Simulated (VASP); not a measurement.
Output of a VASP run:

File OSZICAR:
```
...
   4 F= -.19307320E+03 E0= -.19307320E+03  d E =-.666142E-01
       N       E                     dE             d eps       ncg     rms          rms(c)
DAV:   1    -0.193099104593E+03   -0.25911E-01   -0.55550E-01   272   0.154E+00    0.340E-01
RMM:   2    -0.193101425180E+03   -0.23206E-02   -0.27684E-02   264   0.349E-01    0.872E-02
RMM:   3    -0.193101608536E+03   -0.18336E-03   -0.28555E-03   264   0.131E-01    0.978E-02
RMM:   4    -0.193101601449E+03    0.70868E-05   -0.11494E-03   264   0.631E-02    0.177E-02
RMM:   5    -0.193101617949E+03   -0.16499E-04   -0.18124E-04   272   0.255E-02    0.126E-02
RMM:   6    -0.193101618795E+03   -0.84666E-06   -0.58297E-05   219   0.136E-02
   5 F= -.19310162E+03 E0= -.19310162E+03  d E =-.284218E-01
       N       E                     dE             d eps       ncg     rms          rms(c)
DAV:   1    -0.193114264209E+03   -0.12646E-01   -0.49688E+00   264   0.459E+00    0.101E+00
RMM:   2    -0.193134767346E+03   -0.20503E-01   -0.24919E-01   264   0.105E+00    0.262E-01
RMM:   3    -0.193136340381E+03   -0.15730E-02   -0.26005E-02   264   0.393E-01    0.297E-01
RMM:   4    -0.193136243203E+03    0.97178E-04   -0.11037E-02   265   0.191E-01    0.516E-02
RMM:   5    -0.193136374397E+03   -0.13119E-03   -0.15279E-03   271   0.758E-02    0.365E-02
RMM:   6    -0.193136385309E+03   -0.10912E-04   -0.54881E-04   264   0.414E-02    0.126E-02
RMM:   7    -0.193136390850E+03   -0.55401E-05   -0.11015E-04   244   0.187E-02    0.699E-03
RMM:   8    -0.193136393029E+03   -0.21790E-05   -0.21036E-05   171   0.875E-03
   6 F= -.19313639E+03 E0= -.19313639E+03  d E =-.631961E-01
       N       E                     dE             d eps       ncg     rms          rms(c)
DAV:   1    -0.193138837223E+03   -0.24464E-02   -0.13979E+00   304   0.240E+00    0.572E-01
RMM:   2    -0.193145469632E+03   -0.66324E-02   -0.79879E-02   265   0.583E-01    0.101E-01
RMM:   3    -0.193145852024E+03   -0.38239E-03   -0.82058E-03   264   0.217E-01    0.135E-01
RMM:   4    -0.193145728837E+03    0.12319E-03   -0.21730E-03   264   0.921E-02    0.505E-02
RMM:   5    -0.193145758774E+03   -0.29937E-04   -0.34368E-04   271   0.382E-02    0.262E-02
RMM:   6    -0.193145764020E+03   -0.52466E-05   -0.79813E-05   253   0.177E-02
   7 F= -.19314576E+03 E0= -.19314576E+03  d E =-.937099E-02
       N       E                     dE             d eps       ncg     rms          rms(c)
DAV:   1    -0.193145797003E+03   -0.38229E-04   -0.25713E-02   312   0.325E-01    0.813E-02
RMM:   2    -0.193145922463E+03   -0.12546E-03   -0.15043E-03   265   0.797E-02    0.133E-02
RMM:   3    -0.193145931400E+03   -0.89371E-05   -0.15816E-04   265   0.299E-02    0.181E-02
RMM:   4    -0.193145929579E+03    0.18209E-05   -0.35805E-05   200   0.123E-02
   8 F= -.19314593E+03 E0= -.19314593E+03  d E =-.953655E-02
       N       E                     dE             d eps       ncg     rms          rms(c)
DAV:   1    -0.193146807170E+03   -0.87577E-03   -0.14528E-01   272   0.781E-01    0.182E-01
RMM:   2    -0.193147509990E+03   -0.70282E-03   -0.86781E-03   265   0.192E-01    0.339E-02
RMM:   3    -0.193147560283E+03   -0.50293E-04   -0.90627E-04   266   0.719E-02    0.459E-02
RMM:   4    -0.193147548173E+03    0.12111E-04   -0.20291E-04   264   0.291E-02    0.179E-02
RMM:   5    -0.193147551395E+03   -0.32227E-05   -0.34243E-05   192   0.122E-02
   9 F= -.19314755E+03 E0= -.19314755E+03  d E =-.162182E-02
```

OUTCAR:
```
------------------------ aborting loop because EDIFF is reached ----------------------------------------
  FORCE on cell =-STRESS in cart. coord.  units (eV):
  Direction    XX          YY          ZZ          XY          YZ          ZX
  --------------------------------------------------------------------------------------
  Total       -0.5573168     -0.5343184     -0.5587961     -0.0477029     -0.0387745     -0.0305822
  in kB       -0.6148224     -0.5894509     -0.6164543     -0.0526250     -0.0427753     -0.0337378
  external PRESSURE =      -0.6069092 kB  Pullay stress =       0.0000000 kB
  volume of cell :     1452.32
      direct lattice vectors                 reciprocal lattice vectors
     0.000000000  8.988302591  8.988302591    -0.055627856  0.055627856  0.055627856
     8.988302591  0.000000000  8.988302591     0.055627856 -0.055627856  0.055627856
     8.988302591  8.988302591  0.000000000     0.055627856  0.055627856 -0.055627856
 POSITION                                       TOTAL-FORCE (eV/Angst)
 -----------------------------------------------------------------------------------
     17.97498      8.98781      8.98756        -0.001740     -0.001970     -0.002321
     11.98220      2.99714      8.98554         0.001801     -0.001073     -0.000032
     14.98042     14.97989     17.97583         0.000804      0.000946     -0.000046
     11.98256      8.98725      2.99723        -0.000543     -0.005452     -0.001941
      5.99568     11.98518     11.98525        -0.001113      0.000345      0.000865
      8.98676      5.99432      2.99830         0.002291     -0.000994      0.008789
     14.98072     17.97609     14.98058        -0.001763      0.002539     -0.001779
      8.98507      3.00138      5.99560         0.004220      0.004269     -0.004180
     11.98562     14.97867     14.97968        -0.009723      0.004903      0.001033
     17.97218     11.98327     11.98471         0.003988      0.001168     -0.001242
     11.98270      5.99467     11.98265         0.002450      0.006312      0.004398
      5.99586      8.98923      2.99810        -0.003119     -0.001997      0.009338
     11.98247     11.98247      5.99604         0.003544      0.004570      0.003560
      6.09195      6.09799      6.09588        -0.008358     -0.002516     -0.005103
      8.88068      8.87593      6.10403         0.008241      0.008804     -0.006400
      5.99669      3.00093      8.98700        -0.006931      0.005456      0.001844
      8.88069      6.10392      8.87883         0.009111     -0.003327      0.009123
     11.98743      8.99054      8.98947        -0.016760     -0.006839     -0.004120
     17.97576     14.97949     14.98023         0.000908      0.000848      0.000048
     11.98171      8.99086     14.98197         0.013360     -0.005242      0.001666
      5.99532     11.98063      5.99237        -0.004149     -0.007964      0.003449
     11.98269     14.98148      8.99022         0.011573      0.002488     -0.002786
      6.09478      8.88404      8.88418        -0.004495      0.003633      0.006459
      8.98661     11.98148      8.98714        -0.001893     -0.010600      0.000872
      5.99369      5.99120     11.98315        -0.000862      0.005625     -0.010872
      8.98719      8.98891     11.98442        -0.000093     -0.004892     -0.013259
     11.98410     11.98361     11.98408        -0.001673     -0.001006     -0.001024
      1.49489      1.49690      1.49615         0.001827     -0.001254     -0.002767
      4.49564      4.49384      1.49720        -0.011468      0.004553      0.007523
      7.49041      7.49046      1.49553        -0.000999      0.000546      0.007324
      4.49471      1.49842      4.49484        -0.002019      0.000514      0.000869
      7.48495      4.52741      4.52617        -0.002647      0.001277      0.000484
     10.45659      7.49463      4.52710         0.003875      0.003113     -0.003287
      7.49047      1.49642      7.49044        -0.000581      0.007444      0.001050
     10.45578      4.52794      7.49590         0.002266      0.000819      0.006868
     13.48494      7.49016      7.49018        -0.007059     -0.000468     -0.000720
      1.49665      4.49289      4.49481         0.010451      0.008648     -0.004470
      4.52258      7.49088      4.52423        -0.001120     -0.008278      0.000199
      7.49933     10.45370      4.52840         0.002048     -0.003319     -0.000452
      4.52320      4.52542      7.48851         0.002427      0.003697     -0.007263
     10.45509     10.45348      7.48767         0.004534      0.004973     -0.003801
      7.49884      4.52782     10.45560         0.001733      0.002775     -0.000363
     10.45566      7.48937     10.45450         0.003893     -0.007405      0.007414
     13.48639     10.48919     10.48691         0.001977     -0.006021     -0.004444
      1.49431      7.49052      7.49085         0.009502      0.001134      0.002739
      4.52383     10.45781      7.49551        -0.000232     -0.000404      0.004294
      7.49017     13.48336      7.49011        -0.001870     -0.008361     -0.001956
      4.52399      7.49508     10.45830        -0.001545      0.003701      0.001614
      7.48478     10.45560     10.45695        -0.007753     -0.000670     -0.000231
     10.48392     13.48051     10.48749        -0.004562      0.003760     -0.005347
      7.49012      7.48987     13.48435        -0.001352     -0.000075     -0.005364
     10.48321     10.48996     13.48365        -0.001227     -0.009528      0.003002
     13.48509     13.47855     13.48137         0.000826      0.000797      0.000751
 -----------------------------------------------------------------------------------
    total drift:                                0.068517      0.037613      0.054679
  FREE ENERGIE OF THE ION-ELECTRON SYSTEM (eV)
...
```
(Selected blocks of OUTCAR.)

**POSCAR**
```
Mg27Se26
1
    0.0000000000     8.9883025905     8.9883025905
    8.9883025905     0.0000000000     8.9883025905
    8.9883025905     8.9883025905     0.0000000000
Mg Se
27 26
Direct
  0.0000000000   0.0000000000   0.0000000000
  0.0000000000   0.0000000000   0.3333330000
  0.0000000000   0.0000000000   0.6666670000
  0.0000000000   0.3333330000   0.0000000000
  0.0000000000   0.3333330000   0.3333330000
  0.0000000000   0.3333330000   0.6666670000
  0.0000000000   0.6666670000   0.0000000000
  0.0000000000   0.6666670000   0.3333330000
  0.0000000000   0.6666670000   0.6666670000
  0.3333330000   0.0000000000   0.0000000000
  0.3333330000   0.0000000000   0.3333330000
  0.3333330000   0.0000000000   0.6666670000
  0.3333330000   0.3333330000   0.0000000000
  0.3367100000   0.3297060000   0.3320320000
  0.3316590000   0.3372680000   0.6651000000
  0.3333330000   0.6666670000   0.0000000000
  0.3343310000   0.6654480000   0.3364700000
  0.3333330000   0.6666670000   0.6666670000
  0.6666670000   0.0000000000   0.0000000000
  0.6666670000   0.0000000000   0.3333330000
  0.6666670000   0.0000000000   0.6666670000
  0.6666670000   0.3333330000   0.0000000000
  0.6676820000   0.3333530000   0.3317120000
  0.6666670000   0.3333330000   0.6666670000
  0.6666670000   0.6666670000   0.0000000000
  0.6666670000   0.6666670000   0.3333330000
  0.6666670000   0.6666670000   0.6666670000
  0.0833330000   0.0833330000   0.0833330000
  0.0833330000   0.0833330000   0.4166670000
  0.0833330000   0.0833330000   0.7500000000
  0.0833330000   0.4166670000   0.0833330000
  0.0833330000   0.4166670000   0.4166670000
  0.0833330000   0.4166670000   0.7500000000
  0.0833330000   0.7500000000   0.0833330000
  0.0833330000   0.7500000000   0.4166670000
  0.0833330000   0.7500000000   0.7500000000
  0.4166670000   0.0833330000   0.0833330000
  0.4166670000   0.0833330000   0.4166670000
  0.4166670000   0.0833330000   0.7500000000
  0.4166670000   0.4166670000   0.0833330000
  0.4166670000   0.4166670000   0.7500000000
  0.4166670000   0.7500000000   0.0833330000
  0.4166670000   0.7500000000   0.4166670000
  0.4166670000   0.7500000000   0.7500000000
  0.7500000000   0.0833330000   0.0833330000
  0.7500000000   0.0833330000   0.4166670000
  0.7500000000   0.0833330000   0.7500000000
  0.7500000000   0.4166670000   0.0833330000
  0.7500000000   0.4166670000   0.4166670000
  0.7500000000   0.4166670000   0.7500000000
  0.7500000000   0.7500000000   0.0833330000
  0.7500000000   0.7500000000   0.4166670000
  0.7500000000   0.7500000000   0.7500000000
```

Question: Reconstruct the remaining input files.

Answer: One answer among several that fit: the input of the run itself, PBE GGA, plane waves, VASP's PBE PAW potentials (set 64).

### INCAR
```
ALGO = Fast
EDIFF = 1E-5
EDIFFG = -0.03
ENCUT = 400
GGA = PE
IBRION = 2
ISIF = 2
ISMEAR = 0
ISYM = 0
LASPH = .True.
LCHARG = .False.
LMAXMIX = 4
LREAL = Auto
LWAVE = .False.
NELM = 100
NELMIN = 4
NSW = 60
PREC = Normal
SIGMA = 0.05
SYSTEM = Mg27Se26
```

KPOINTS:
```
Automatic mesh
0
Gamma
1 1 1
0 0 0
```

POTCAR, in this order: Mg Se (PBE.64 set). Program: vasp_gam.

The supercell is sampled at Γ alone, which is coarse: total energies, pressure and levels can be off, energies of defects by several tenths of an eV.

The cell is a supercell with a defect, built from a database entry that may be metastable or hypothetical: vac_Se. The run is not spin-polarised, so no state with unpaired spins was tried.
